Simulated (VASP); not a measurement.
Mg2Ge (antifluorite) relaxed at rising pressure, in one space group throughout; other phases were not tried. The pressures are those reached. Calculation: LDA (Ceperley-Alder, Perdew-Zunger), VASP's LDA PAW potentials (set 64) (plane waves; VASP 6.6.1).

```csv
P (GPa),V (Å³/atom),k-mesh
0.15,20.525,6×6×6
4.86,19.119,9×9×9
10.16,17.998,9×9×9
19.98,16.500,9×9×9
30.00,15.397,9×9×9
```

A change of mesh leaves a small step in the series.

### Question
Fit an equation of state and predict the volume at 44.98 GPa.

### Answer
Least squares on the third-order Birch-Murnaghan form, P = (3B0/2)(y⁷ − y⁵)[1 + (3/4)(B′ − 4)(y² − 1)] with y = (V0/V)^(1/3), gives V0 = 20.563 Å³/atom, B0 = 59 GPa and B′ = 3.9, and so 14.206 Å³/atom. The run gave 14.216 Å³/atom, +0.1 % from the fit.

Pressures at which the relaxation failed are left out.

The compound is Mg2Ge in the antifluorite structure.
